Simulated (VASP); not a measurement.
```
InP
1.0
    0.00000     2.97797     2.97797
    2.97797     0.00000     2.97797
    2.97797     2.97797     0.00000
In P
1 1
Direct
  0.00000   0.00000   0.00000
  0.25000   0.25000   0.25000
```

These are PBE GGA, VASP's PBE PAW potentials (set 64) (plane waves; VASP 6.6.1) values and carry that method's errors. Run with 480 eV cut-off, 8×8×8 Γ-centred mesh, Gaussian smearing of 0.050 eV, potentials In_d P.

Stress in GPa, positive for a compressed cell; the cube axes lie along x, y and z, and the ions stay on their sites.

| strain | σxx | σyy | σzz |
|---|---|---|---|
| none | 0.07 | 0.07 | 0.07 |
| εxx = -1.5 % | 1.40 | 0.80 | 0.80 |
| εxx = -2.0 %, εyy = -2.0 % | 2.99 | 2.99 | 2.15 |
| εxx = +0.5 % | -0.37 | -0.16 | -0.16 |

### Question
Fit C11 and C12 to these rows, and predict the stress for εxx = +4.0 %, εyy = +4.0 %, εzz = +4.0 %.

### Answer
Least squares on Δσ_i = −C11 ε_i − C12 (ε_j + ε_k) over all components shown gives C11 = 93 GPa and C12 = 52 GPa, and so σxx, σyy, σzz = -7.78, -7.78, -7.78 GPa. The run gave -5.20, -5.20, -5.20 GPa; the difference holds the non-linear terms and numerical noise.

Left out are shears, moved atoms, failed runs and, from the fit, strains over 2.5 %.

The compound is InP in the zinc blende structure.
